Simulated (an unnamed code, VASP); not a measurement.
## CuPd2F: VASP beside the unnamed code

Aim: how closely do two programs agree when they are given the same cell, functional and k mesh? The cell is generated by rule, not measured, and may not be a known phase. The cell is taken from a series of VASP runs on this material, whose earlier steps may have relaxed, scaled or displaced it; both programs get it as it stands.

Calculated with the unnamed code; plane waves, with VASP 6.6.1 beside it; band structure at PBE, single point at PBE and band structure at PBE, spin-orbit coupling.

### Step 1. Starting point

Symmetry: P6/mmm, No. 191, hexagonal system. Conventional cell: a = 4.585 Å, b = 4.585 Å, c = 3.709 Å, α = 90.00°, β = 90.00°, γ = 120.00°. Cu has 2 F at 1.85 Å nearest. Pd has 3 Pd at 2.65 Å and 3 F at 2.65 Å nearest. Nearest to F lie 2 Cu at 1.85 Å. Farther neighbours and most contacts between anions are not listed.

### Step 2. The unnamed code: band structure, PBE

The unnamed code runs on its default PAW (the set named soft_2) files.

With cell and atoms fixed, the geometry can't cause a difference; cores, projectors, grids and the points listed under the comparison can.

The input, input.yaml:

```yaml
crystal:
  lattice:
    - [4.5847834003, 0.0, 0.0]
    - [-2.2923917002, 3.9705388978, 0.0]
    - [0.0, 0.0, 3.7092636661]
  atoms:
    - { symbol: Cu, position: [0.0, 0.0, 0.5] }
    - { symbol: Pd, position: [0.33333333, 0.66666667, 0.0] }
    - { symbol: Pd, position: [0.66666667, 0.33333333, 0.0] }
    - { symbol: F, position: [0.0, 0.0, 0.0] }
hamiltonian:
  xc: pbe
  pseudopotentials: { kind: paw }
kpoints:
  mp_grid: { grid: [6, 6, 6] }
  band_path:
    path:
      - [0.0, 0.0, 0.0]
      - [0.13333, 0.0, 0.0]
      - [0.3, 0.0, 0.0]
      - [0.46667, 0.0, 0.0]
      - [0.46667, 0.06667, 0.0]
      - [0.41111, 0.17778, 0.0]
      - [0.35556, 0.28889, 0.0]
      - [0.28889, 0.28889, 0.0]
      - [0.17778, 0.17778, 0.0]
      - [0.06667, 0.06667, 0.0]
      - [0.0, 0.0, 0.03333]
      - [0.0, 0.0, 0.2]
      - [0.0, 0.0, 0.36667]
      - [0.0, 0.0, 0.5]
      - [0.16667, 0.0, 0.5]
      - [0.3, 0.0, 0.5]
      - [0.46667, 0.0, 0.5]
      - [0.46667, 0.06667, 0.5]
      - [0.41111, 0.17778, 0.5]
      - [0.35556, 0.28889, 0.5]
      - [0.28889, 0.28889, 0.5]
      - [0.17778, 0.17778, 0.5]
      - [0.06667, 0.06667, 0.5]
      - [0.5, 0.0, 0.46667]
      - [0.5, 0.0, 0.3]
      - [0.5, 0.0, 0.13333]
      - [0.33333, 0.33333, 0.0]
      - [0.33333, 0.33333, 0.16667]
      - [0.33333, 0.33333, 0.33333]
      - [0.33333, 0.33333, 0.5]
    npoints: 1
scf:
  occupations: { method: gaussian, width: 0.05 }
  n_extra_bands: 8
output:
  forces: true
  stress: true
  eigenvalues: true
  write_density: true
  write_potential: true
  elf: true
  volumetric_format: npy
```

The run is started by

```
$ dft run input.yaml --threads 2 --pin off --max-ram 4608MiB --backend cpu --events-out ev --progress --plain --runs-dir out
```

Numbers of over 12 decimals in the logs are rounded to 6 here.

Output:

```text
scf.n_extra_bands = 8 over 31 filled bands (N_el = 62.0): the run solves 39 bands
Engine: dft, aarch64-unknown-linux-gnu
Pseudopotentials: kind: paw
Pseudopotential: Cu, paw, valence charge 19, recommended cutoff 420 eV (normal), Cu.paw
Pseudopotential: Pd, paw, valence charge 18, recommended cutoff 420 eV (normal), Pd.paw
Pseudopotential: F, paw, valence charge 7, recommended cutoff 420 eV (normal), F.paw
Functional definition: PBE
  parameter kappa = 0.804
  parameter beta = 0.066725
  exchange = pbe_x(kappa = kappa, mu = beta*pi^2/3)
  correlation = pbe_c(beta = beta)
Crystal: 4 atoms, lattice volume = 67.524 Å³
Basis set: ecut = 420 eV, 1315 PW (Γ), exchange–correlation on 64×64×50 points (8 copies of the dense FFT grid, shifted against one another)
Bands: 39, of which v1, the nominal top of the filled ones, is band 31 counted from 1 (30 counted from 0)
Symmetry: 24 space group operations
Space group: P6/mmm (ITA 191), of the structure as read, at distance tolerance 4.1e-5 Å
k-points: 28 of 216
Non-local potential: Cu, projectors of the file, l = 0: 3, l = 1: 2, l = 2: 3, l = 3: 1
Non-local potential: Pd, projectors of the file, l = 0: 2, l = 1: 2, l = 2: 2, l = 3: 1
Non-local potential: F, projectors of the file, l = 0: 2, l = 1: 2, l = 2: 1
PAW form: soft (Blöchl's): semilocal exchange-correlation on the pseudo side does not see the compensation charge
PAW one-centre angular grid: Cu, 590 points (default); XC on 64 Gauss nodes
PAW one-centre angular grid: Pd, 590 points (default); XC on 64 Gauss nodes
PAW one-centre angular grid: F, 110 points (default); XC on 64 Gauss nodes
Initial density: superposition of atomic densities (neutral atoms: chi_scale 0, normalization atom), corrected by the library's trained network
Initial wavefunctions: pseudopotential atomic-orbital guess
Functional: x = pbe(κ = 0.804, μ = 0.219515), c = pbe(β = 0.066725)
SCF iter   1: F=—  HF=-21375.498592 eV  |F-HF|=—  |Δ(HF+E_count)|=         —  Δρ=1.48e-2  dr2=5.20e-2  ethr=1.77e-3  ⟨swp⟩=5.7  Hψ=4158  notcnv=0  defer=6
preconditioner: auto → LDOS  [metal: Δε(μ)=0.043 eV  Ē_g=9.886 eV  σ=0.050 eV  W_gap=0.42  n_scr=20 (ndim 8)  ℏωp=27.9 eV  f_vac=0.017  D(μ)=3.95/eV (n_scr^D=44)  β→1.0]
SCF iter   2: F=—  HF=-21375.496010 eV  |F-HF|=—  |Δ(HF+E_count)|=   2.58e-3  Δρ=1.43e-2  dr2=6.95e-2  ethr=8.39e-5  ⟨swp⟩=2.1  Hψ=2305  notcnv=0  defer=50
preconditioner: auto → Kerker (q_TF=auto, 2.690 Å⁻¹)  [metal: Δε(μ)=0.029 eV  Ē_g=9.931 eV  σ=0.050 eV  W_gap=0.31  n_scr=20 (ndim 8)  ℏωp=27.9 eV  f_vac=0.004  D(μ)=7.19/eV (n_scr^D=94)  β→0.5]
SCF iter   3: F=—  HF=-21375.484250 eV  |F-HF|=—  |Δ(HF+E_count)|=   1.18e-2  Δρ=4.36e-3  dr2=8.17e-3  ethr=8.39e-5  ⟨swp⟩=2.2  Hψ=1782  notcnv=0  defer=50
SCF iter   4: F=—  HF=-21375.483451 eV  |F-HF|=—  |Δ(HF+E_count)|=   7.98e-4  Δρ=1.54e-3  dr2=8.23e-4  ethr=1.32e-5  ⟨swp⟩=1.0  Hψ=1063  notcnv=0  defer=50
SCF iter   5: F=—  HF=-21375.483545 eV  |F-HF|=—  |Δ(HF+E_count)|=   9.42e-5  Δρ=5.29e-4  dr2=1.42e-4  ethr=1.33e-6  ⟨swp⟩=1.6  Hψ=1398  notcnv=0  defer=50
SCF iter   6: F=—  HF=-21375.483579 eV  |F-HF|=—  |Δ(HF+E_count)|=   3.37e-5  Δρ=1.57e-4  dr2=1.26e-5  ethr=2.29e-7  ⟨swp⟩=2.1  Hψ=1508  notcnv=0  defer=50
SCF iter   7: F=—  HF=-21375.483878 eV  |F-HF|=—  |Δ(HF+E_count)|=   2.98e-4  Δρ=5.44e-5  dr2=1.79e-6  ethr=2.03e-8  ⟨swp⟩=2.0  Hψ=1786  notcnv=0  defer=50
SCF iter   8: F=—  HF=-21375.483878 eV  |F-HF|=—  |Δ(HF+E_count)|=   2.93e-8  Δρ=2.68e-5  dr2=5.67e-7  ethr=2.88e-9  ⟨swp⟩=2.0  Hψ=1647  notcnv=0  defer=50
SCF iter   9: F=-21375.483877 eV  HF=-21375.483877 eV  |F-HF|=1.33e-8  |Δ(HF+E_count)|=   8.73e-8  Δρ=6.08e-6  dr2=2.64e-8  ethr=1.61e-10  ⟨swp⟩=10.1  Hψ=7041  notcnv=0
SCF 1 converged in 9 iterations: F = -21375.483877 eV  dr2 = 2.64e-8
  greatest PAW one-centre occupation: 1.000 electrons in one spin orbital (limit 2), on the Cu atom at site 0 (counted from 0), in its partial waves of l = 0
NSCF: frozen V_eff on 30 k-points
SCF converged after 9 iterations
Free energy (F): -21375.483877 eV
Harris-Foulkes:  -21375.483877 eV  (|F-HF|=1.33e-8)
Internal energy: -21375.477010 eV  (E = F + TS)
E sigma→0 (E₀):  -21375.480444 eV
Entropy (-TS):   -0.006867 eV (-1.717 meV/atom)
Fermi energy:    10.950763 eV
--- Per-component energies (eV) ---
  E_band       = -1015.833773
  E_kinetic    = 1533.185019
  E_local      = -10369.741047  (includes V_loc(G=0)·N_el)
  E_nonlocal   = 914.057740
  E_hartree    = 4367.839630
  E_xc         = -499.838898
  E_vxc        = -631.639825  (∫ρ·V_xc dr)
  E_paw        = -9375.878431  (= ΣΔE_a)
  E_vpaw       = -1197.370108  (= ΣTr[D̂ρ^β])
  E_aug_tail   = 0.002645  (compensation charges beyond the density's cutoff)
  E_ewald      = -7945.103668
  E_smearing   = -0.006867  (= −TS)
  E_closure    = 0.000000  (closes the sum)
  Σ components = -21375.483877   (vs F -21375.483877, Δ=0.00e0)
--- Forces (eV/Å), atoms counted from 1 ---
  atom   1  Cu     0.00000000     0.00000000     0.00000000
  atom   2  Pd     0.00000000     0.00000000    -0.00000000
  atom   3  Pd    -0.00000000    -0.00000000     0.00000000
  atom   4  F      0.00000000    -0.00000000     0.00000000
  max |Σ_I F_I| component: 4.63e-18 eV/Å
--- Stress (GPa, compression-positive) ---
        0.539771       0.000000       0.000000
        0.000000       0.539771      -0.000000
        0.000000      -0.000000      -0.829064
  P = ⅓ Tr σ = 0.0835 GPa (0.835 kbar)
--- Band table (eV; the first three rows and the last of 28) ---
  k-point 0: bands = [... 27 lower, 10.1288, 10.1899, 10.1899, 10.6402, 10.6402, 17.2683, 17.2683, 17.4067, ... 4 higher]
  k-point 1: bands = [... 27 lower, 10.2038, 10.2364, 10.3112, 10.5562, 10.5562, 15.9516, 17.6065, 17.6065, ... 4 higher]
  k-point 2: bands = [... 27 lower, 10.2334, 10.3444, 10.3444, 10.7087, 10.9845, 13.9392, 18.3450, 18.3450, ... 4 higher]
  k-point 27: bands = [... 27 lower, 10.6836, 10.7565, 10.7565, 11.2967, 14.1926, 14.1926, 14.6113, 14.6113, ... 4 higher]
```

The job ended after 7.2 s (2 threads of Arm Neoverse N1, shared host; peak memory 0.38 GiB; 14 s of CPU time).

### Step 3. VASP: band structure, PBE

The same cell, functional, mesh and smearing now go to VASP, with its own data sets and cutoff.

Lines of VASP's logs that name or quote its potential files are left out.

The input, INCAR:

```
SYSTEM = CuPd2F
PREC = Accurate
ENCUT = 520
EDIFF = 1E-06
NELM = 100
ISMEAR = 0
SIGMA = 0.05
LREAL = .FALSE.
ALGO = Normal
GGA = PE
LORBIT = 11
LWAVE = .FALSE.
LCHARG = .FALSE.
KPAR = 2
```

The input, POSCAR:

```
CuPd2F
1.0
    4.5847834003      0.0000000000      0.0000000000
   -2.2923917002      3.9705388978      0.0000000000
    0.0000000000      0.0000000000      3.7092636661
Cu Pd F
1 2 1
Direct
    0.0000000000      0.0000000000      0.5000000000
    0.3333333300      0.6666666700      0.0000000000
    0.6666666700      0.3333333300      0.0000000000
    0.0000000000      0.0000000000      0.0000000000
```

The input, KPOINTS:

```
Automatic mesh
0
Gamma
6 6 6
0 0 0
```

The input, KPOINTS_OPT:

```
Line mode
16
Line-mode
Reciprocal
  0.00000000   0.00000000   0.00000000 GAMMA
  0.50000000   0.00000000   0.00000000 M

  0.50000000   0.00000000   0.00000000 M
  0.33333333   0.33333333   0.00000000 K

  0.33333333   0.33333333   0.00000000 K
  0.00000000   0.00000000   0.00000000 GAMMA

  0.00000000   0.00000000   0.00000000 GAMMA
  0.00000000   0.00000000   0.50000000 A

  0.00000000   0.00000000   0.50000000 A
  0.50000000   0.00000000   0.50000000 L

  0.50000000   0.00000000   0.50000000 L
  0.33333333   0.33333333   0.50000000 H

  0.33333333   0.33333333   0.50000000 H
  0.00000000   0.00000000   0.50000000 A

  0.50000000   0.00000000   0.50000000 L
  0.50000000   0.00000000   0.00000000 M

  0.33333333   0.33333333   0.00000000 K
  0.33333333   0.33333333   0.50000000 H
```

PAW data sets: Cu, Pd and F (PBE family, release 64).

The run is started by

```
$ mpirun -np 2 vasp_std
```

Output:

```text
[banner, memory and clock lines left out]
running    2 mpi-ranks, on    1 nodes
 distrk:  each k-point on    1 cores,    2 groups
 distr:  one band on    1 cores,    1 groups

 POSCAR found type information on POSCAR CuPdF
 POSCAR found :  3 types and       4 ions
 LDA part: xc-table for (Slater+PW92), standard interpolation
 POSCAR, INCAR and KPOINTS ok, starting setup
 FFT: planning ... GRIDC
 FFT: planning ... GRID_SOFT
 FFT: planning ... GRID
 WAVECAR not read
 entering main loop
       N       E                     dE             d eps       ncg     rms          rms(c)
DAV:   1     0.304606708471E+03    0.30461E+03   -0.18295E+04  1304   0.193E+03
DAV:   2     0.100556747328E+02   -0.29455E+03   -0.28186E+03  1444   0.406E+02
DAV:   3    -0.168788614456E+02   -0.26935E+02   -0.25793E+02  1702   0.118E+02
DAV:   4    -0.176020683080E+02   -0.72321E+00   -0.72161E+00  1427   0.200E+01
DAV:   5    -0.176287018161E+02   -0.26634E-01   -0.26631E-01  1774   0.375E+00    0.178E+01
DAV:   6    -0.265358937418E+02   -0.89072E+01   -0.97049E+01  1484   0.233E+02    0.179E+01
DAV:   7    -0.166951271102E+02    0.98408E+01   -0.19612E+01  1722   0.866E+01    0.864E+00
DAV:   8    -0.152512551721E+02    0.14439E+01   -0.36799E+00  1662   0.546E+01    0.430E+00
DAV:   9    -0.154052370620E+02   -0.15398E+00   -0.29321E+00  1719   0.660E+01    0.803E+00
DAV:  10    -0.150514442017E+02    0.35379E+00   -0.32917E+00  1845   0.352E+01    0.983E-01
DAV:  11    -0.150666237761E+02   -0.15180E-01   -0.18912E-01  1877   0.136E+01    0.206E+00
DAV:  12    -0.150155984382E+02    0.51025E-01   -0.95761E-02  1770   0.132E+01    0.256E-01
DAV:  13    -0.150142665625E+02    0.13319E-02   -0.65857E-03  1867   0.957E-01    0.238E-01
DAV:  14    -0.150135034712E+02    0.76309E-03   -0.19639E-03  1915   0.164E+00    0.337E-02
DAV:  15    -0.150135131506E+02   -0.96794E-05   -0.31295E-04  1924   0.254E-01    0.306E-02
DAV:  16    -0.150135049323E+02    0.82183E-05   -0.50548E-05  1701   0.245E-01    0.753E-03
DAV:  17    -0.150135044896E+02    0.44274E-06   -0.49984E-06  1158   0.769E-02
   1 F= -.15013504E+02 E0= -.15009768E+02  d E =-.747255E-02
 Start KPOINTS_OPT (optional k-point list driver)
k-point batch [1-28\144]
       N       E                     dE             ncg
DAV:   1     0.996011330274E+04   -0.87768E+04     1288
DAV:   2     0.157111730208E+04   -0.83890E+04     1498
DAV:   3     0.995307599005E+03   -0.57581E+03     1451
DAV:   4     0.979752732479E+03   -0.15555E+02     1395
DAV:   5     0.979224918436E+03   -0.52781E+00     1715
DAV:   6     0.979206652938E+03   -0.18265E-01     1538
DAV:   7     0.979206413481E+03   -0.23946E-03     1766
DAV:   8     0.979206411516E+03   -0.19654E-05      864
DAV:   9     0.979206411093E+03   -0.42271E-06      679
[...]
k-point batch [141-144\144]
       N       E                     dE             ncg
DAV:   1     0.282005634392E+05   -0.39756E+04      184
DAV:   2     0.270310083531E+05   -0.11696E+04      219
DAV:   3     0.269530416728E+05   -0.77967E+02      221
DAV:   4     0.269494228760E+05   -0.36188E+01      242
DAV:   5     0.269493350199E+05   -0.87856E-01      230
DAV:   6     0.269493308801E+05   -0.41397E-02      244
DAV:   7     0.269493308398E+05   -0.40278E-04      251
DAV:   8     0.269493308393E+05   -0.49760E-06      164
```

OUTCAR, selected parts (step 3):

```text
ion  position               nearest neighbor table
   1  0.000  0.000  0.500-   4 1.85   4 1.85
   2  0.333  0.667  0.000-   3 2.65   4 2.65   3 2.65   4 2.65   4 2.65   3 2.65
   3  0.667  0.333  0.000-   2 2.65   4 2.65   2 2.65   4 2.65   4 2.65   2 2.65
   4  0.000  0.000  0.000-   1 1.85   1 1.85   3 2.65   2 2.65   3 2.65   2 2.65   3 2.65   2 2.65

  LATTYP: Found a hexagonal cell.
 ALAT       =     4.5847834003
 C/A-ratio  =     0.8090379288

 Subroutine GETGRP returns: Found 24 space group operations
 (whereof 24 operations were pure point group operations)

The static configuration has the point symmetry D_6h.

 Found     28 irreducible k-points:

   k-points           NKPTS =     28   k-points in BZ     NKDIM =     28   number of bands    NBANDS=     23

   dimension x,y,z NGX =    36 NGY =   36 NGZ =   28
   dimension x,y,z NGXF=    72 NGYF=   72 NGZF=   56

   ENCUT  =  520.0 eV  38.22 Ry    6.18 a.u.   8.52  8.52  6.90*2*pi/ulx,y,z

   NELECT =      38.0000    total number of electrons

 k-points in reciprocal lattice and weights: Automatic mesh
   0.00000000  0.00000000  0.00000000       0.005
   0.16666667  0.00000000  0.00000000       0.028
   0.33333333  0.00000000  0.00000000       0.028
   0.50000000  0.00000000  0.00000000       0.014
   0.16666667  0.16666667  0.00000000       0.028
   0.33333333  0.16666667  0.00000000       0.056
   0.33333333  0.33333333  0.00000000       0.009
   0.00000000  0.00000000  0.16666667       0.009
   0.16666667  0.00000000  0.16666667       0.056
[...]
0.33333333  0.16666667  0.50000000       0.056
   0.33333333  0.33333333  0.50000000       0.009

 average (electrostatic) potential at core
       1 -65.8832       2 -74.7745       3 -74.7745       4 -76.6158

 E-fermi :   4.5727

 k-point     1 :       0.0000    0.0000    0.0000
  band No.  band energies     occupation
    ...
     16       3.7628      2.00000
     17       3.8143      2.00000
     18       3.8143      2.00000
     19       4.2765      2.00000
     20       4.2765      2.00000
     21      10.8848      0.00000
     22      10.8848      0.00000
     23      11.0549      0.00000

 k-point     2 :       0.1667    0.0000    0.0000
  band No.  band energies     occupation
    ...
     16       3.7521      2.00000
     17       3.7627      2.00000
     18       3.9629      2.00000
     19       4.1411      2.00000
     20       4.2915      2.00000
     21       8.8838      0.00000
     22       9.8950      0.00000
     23      10.6400      0.00000

 k-point     3 :       0.3333    0.0000    0.0000
  band No.  band energies     occupation
    ...
     16       3.7087      2.00000
     17       3.9376      2.00000
     18       4.0406      2.00000
     19       4.2052      2.00000
     20       4.3236      2.00000
     21       6.8529      0.00000
     22       8.9536      0.00000
     23      10.2329      0.00000

  Total        0.1030628      0.1030628     -0.0411660     -0.0000000     -0.0000000      0.0000000
  in kB        2.4454374      2.4454374     -0.9767723     -0.0000000     -0.0000000      0.0000000
  external PRESSURE =       1.3047008 kB  Pullay stress =       0.0000000 kB

  energy-cutoff  :      520.00
  volume of cell :       67.52
      direct lattice vectors                 reciprocal lattice vectors
     4.584783400  0.000000000  0.000000000     0.218112812  0.125927491  0.000000000
    -2.292391700  3.970538898  0.000000000     0.000000000  0.251854981  0.000000000
     0.000000000  0.000000000  3.709263666     0.000000000  0.000000000  0.269595286

 POSITION                                       TOTAL-FORCE (eV/Angst)
 -----------------------------------------------------------------------------------
      0.00000      0.00000      1.85463        -0.000000      0.000000      0.000000
     -0.00000      2.64703      0.00000        -0.000000      0.000000     -0.000000
      2.29239      1.32351      0.00000         0.000000     -0.000000      0.000000
      0.00000      0.00000      0.00000        -0.000000      0.000000      0.000000
 -----------------------------------------------------------------------------------
    total drift:                                0.000000      0.000000     -0.000000

  FREE ENERGIE OF THE ION-ELECTRON SYSTEM (eV)
  ---------------------------------------------------
  free  energy   TOTEN  =       -15.0135044896 eV

  energy  without entropy=      -15.0060319346  energy(sigma->0) =      -15.00976821

 total charge
# of ion       s       p       d       tot
------------------------------------------
    1        0.327   0.232   9.258   9.817
    2        0.351   0.200   8.614   9.165
    3        0.351   0.200   8.614   9.165
    4        1.753   4.323   0.000   6.076
--------------------------------------------------
tot          2.781   4.955  26.487  34.223

[... 3 further parts left out ...]
```

This run has no spin polarisation, so a moment on Cu, if there is one, isn't seen. LASPH is off, so gradient terms of the non-spherical density inside the spheres are left out; for open d or f shells this can shift gaps and moments.

### Step 4. Comparison

Known differences besides the potentials themselves: the data sets hold 62 valence electrons in the unnamed code (default PAW (the set named soft_2) files) and 38 in VASP; the cutoff is 420 eV in the unnamed code and 520 eV in VASP; VASP leaves aspherical gradient terms in its spheres out (LASPH is not set), the unnamed code keeps them. Total energies have different zeros and are not compared.

The two programs side by side:

```tsv
quantity	unnamed code	VASP	difference
pressure (GPa)	0.08	0.13	-0.05
pressure without the unnamed code's Pulay correction (GPa)	-0.15	0.13	-0.28
```

Levels from 3 eV below to 2 eV above the Fermi level differ by 9 meV r.m.s. and 18 meV at most; each VASP level is matched to the nearest of the unnamed code, which flatters the figure a little. The unnamed code's pressure holds a Pulay correction of 0.23 GPa; VASP's holds none.

### Step 5. The unnamed code: single point, PBE

A single point gives forces, pressure and levels at one fixed geometry, so differences don't come from the geometry; what else differs is listed under the comparison.

The cell is taken from a series of VASP runs on this material, whose earlier steps may have relaxed, scaled or displaced it; both programs get it as it stands.

input.yaml, the sections that differ from step 2:

```yaml
kpoints:
  mp_grid: { grid: [8, 8, 9] }
scf:
  occupations: { method: tetrahedron }
output:
  forces: true
  stress: true
# crystal, hamiltonian: as in step 2
```

The run is started by

```
$ dft run input.yaml --threads 2 --pin off --max-ram 4608MiB --backend cpu --events-out ev --progress --plain --runs-dir out
```

Output:

```text
Warning: output.forces, output.stress, relax.cell or npt_langevin: where a Kohn–Sham band that disperses or a degenerate level is filled in part under the method tetrahedron, the forces or the stress that this run publishes need not agree with its energy (scf.occupations.method in the input reference, under Limitations); prefer a smearing scheme for the forces or the stress
[...]
k-point 0: bands = [... 27 lower, 10.1390, 10.1987, 10.1987, 10.6518, 10.6518, 17.2723, 17.2723, 17.4082, ... 3 higher]
  k-point 1: bands = [... 27 lower, 10.2052, 10.2052, 10.2232, 10.6135, 10.6135, 16.6068, 17.4260, 17.4260, ... 3 higher]
  k-point 2: bands = [... 27 lower, 10.2221, 10.4462, 10.4995, 10.5073, 10.5073, 15.2660, 17.8537, 17.8537, ... 3 higher]
  k-point 49: bands = [... 27 lower, 10.6949, 10.7258, 10.7259, 11.2561, 13.4321, 14.0334, 14.7320, 15.1593, ... 3 higher]
[key lines of the parts left out:]
SCF converged after 11 iterations
Free energy (F): -21375.484452 eV
Fermi energy:    10.920278 eV
P = ⅓ Tr σ = 0.0383 GPa (0.383 kbar)
```

Elapsed: 8.2 s, on 2 threads; peak memory 0.4 GiB.

The run ends at a pressure of 0.04 GPa.

(Part 1 of 2 ends here.)

[Lines on the potential files, build, host, timing and source positions are cut from VASP's logs without a mark.]

[Logs are printed without paths, hosts, clocks, repeated set-up lines and the standing remarks that a program may print on its own settings, such as how far it seeks lower states.]

[Hosts, paths, dates, database ids (printed as entryN), source tags and the programs' standing remarks are cut or masked in the printed files.]
